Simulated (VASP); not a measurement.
Calculation: PBEsol GGA, VASP's PBE PAW potentials (set 64) (plane waves; VASP).

The input files of a VASP run:

File POSCAR:
```
Hg4SSe3
1
    0.0000000000     3.0383392563     3.0383392563
    3.0383392563     0.0000000000     3.0383392563
   12.1674312652    12.1674312652    -0.0140742399
Hg Se S
4 3 1
Direct
  0.0102148189   0.0102148189   0.9923388859
  0.0036051443   0.0036051443   0.2472961418
  0.9974222833   0.9974222833   0.5019332876
  0.9898219109   0.9898219109   0.7576335668
  0.2549950918   0.2549950918   0.0587536811
  0.2489144868   0.2489144868   0.3133141349
  0.2430487645   0.2430487645   0.5677134266
  0.2519774996   0.2519774996   0.8110168753
```

**INCAR**
```
ALGO=Normal
EDIFF=1E-7
ENCUT=400
GGA=PS
ICHARG=11
ISMEAR=0
LASPH=.TRUE.
LCHARG=.FALSE.
LMAXMIX=6
LORBIT=11
LREAL=.FALSE.
LWAVE=.FALSE.
NELM=100
PREC=Accurate
SIGMA=0.05
SYSTEM=Hg4SSe3
```

KPOINTS:
```
k-points along high-symmetry lines
12
Line-mode
Reciprocal
  0.000000   0.000000   0.000000 ! GAMMA
  0.000000   0.000000  -0.500000 ! T

  0.000000   0.000000  -0.500000 ! T
 -0.328125   0.328125  -0.500000 ! H_2

 -0.343750   0.328125  -0.187500 ! H_0
  0.000000   0.500000   0.500000 ! L

  0.000000   0.500000   0.500000 ! L
  0.000000   0.000000   0.000000 ! GAMMA

  0.000000   0.000000   0.000000 ! GAMMA
 -0.335937   0.335937   0.000000 ! S_0

 -0.335937   0.328125  -0.343750 ! S_2
 -0.500000   0.000000  -1.000000 ! F

 -0.500000   0.000000  -1.000000 ! F
  0.000000   0.000000   0.000000 ! GAMMA
```

POTCAR, in this order: Hg Se S (PBE.64 set). Program: vasp_std. Read from the step before: CHGCAR.

Output

### OSZICAR
```
       N       E                     dE             d eps       ncg     rms          rms(c)
DAV:   1     0.463019545314E+03    0.46302E+03   -0.29486E+04  7224   0.122E+03
DAV:   2     0.131484658336E+02   -0.44987E+03   -0.44063E+03  8062   0.323E+02
DAV:   3    -0.152070070526E+02   -0.28355E+02   -0.28090E+02  8485   0.767E+01
DAV:   4    -0.156333621572E+02   -0.42636E+00   -0.42415E+00  7998   0.882E+00
DAV:   5    -0.156405017952E+02   -0.71396E-02   -0.71363E-02  8408   0.105E+00
DAV:   6    -0.156406578002E+02   -0.15601E-03   -0.15598E-03  8080   0.153E-01
DAV:   7    -0.156406636686E+02   -0.58684E-05   -0.58681E-05  8478   0.255E-02
DAV:   8    -0.156406639232E+02   -0.25461E-06   -0.25453E-06  6780   0.463E-03
DAV:   9    -0.156406639369E+02   -0.13656E-07   -0.13669E-07  5443   0.104E-03
   1 F= -.15640664E+02 E0= -.15637033E+02  d E =-.726137E-02
```

**OUTCAR**
```
 val. band max:        1.4912516498   @ k =   0.0000   0.0000   0.0000

 cond. band min:       1.5283484034   @ k =   0.0000   0.0000  -0.1818



 k-point     1 :       0.0000    0.0000    0.0000
  band No.  band energies     occupation
      1     -11.8110      2.00000
      2     -11.5976      2.00000
      3     -11.5558      2.00000
      4     -11.3141      2.00000
      5      -5.5740      2.00000
      6      -5.5740      2.00000
      7      -5.5593      2.00000
      8      -5.4702      2.00000
      9      -5.4702      2.00000
     10      -5.4173      2.00000
     11      -5.4173      2.00000
     12      -5.4043      2.00000
     13      -5.3812      2.00000
     14      -5.3656      2.00000
     15      -5.3656      2.00000
     16      -4.8170      2.00000
     17      -4.8170      2.00000
     18      -4.8117      2.00000
     19      -4.8117      2.00000
     20      -4.8013      2.00000
     21      -4.8013      2.00000
     22      -4.7604      2.00000
     23      -4.7604      2.00000
     24      -4.5004      2.00000
     25      -3.9587      2.00000
     26      -1.7936      2.00000
     27      -1.6835      2.00000
     28       0.4164      2.00000
     29       0.4164      2.00000
     30       0.4831      2.00000
     31       0.8816      2.00000
     32       0.8816      2.00000
     33       1.0766      2.00000
     34       1.0766      2.00000
     35       1.3938      1.99725
     36       1.4912      1.18849
     37       1.4913      1.18832
     38       2.3745      0.00000
     39       2.6192      0.00000
     40       2.6880      0.00000
     41       6.6558      0.00000
     42       6.8092      0.00000
     43       7.0294      0.00000

 k-point     2 :       0.0000    0.0000   -0.0455
  band No.  band energies     occupation
      1     -11.8105      2.00000
      2     -11.6031      2.00000
      3     -11.5503      2.00000
      4     -11.3146      2.00000
      5      -5.5739      2.00000
      6      -5.5738      2.00000
...
```

The density is held fixed in this step, so its total energy and stress have no physical meaning. Unless said otherwise, spin-orbit coupling is left out, though it shifts the bands of the heavy elements here.

The structure was generated: Hg4SSe3 was put into an ordered model structure (R3m), which need not be its known phase. It was relaxed first.

The "val. band max" and "cond. band min" lines don't show a gap here: with 72 electrons, 36 bands would be filled, but bands 36 and 37 meet at Γ and are both partly filled. At this level the model structure has no gap.
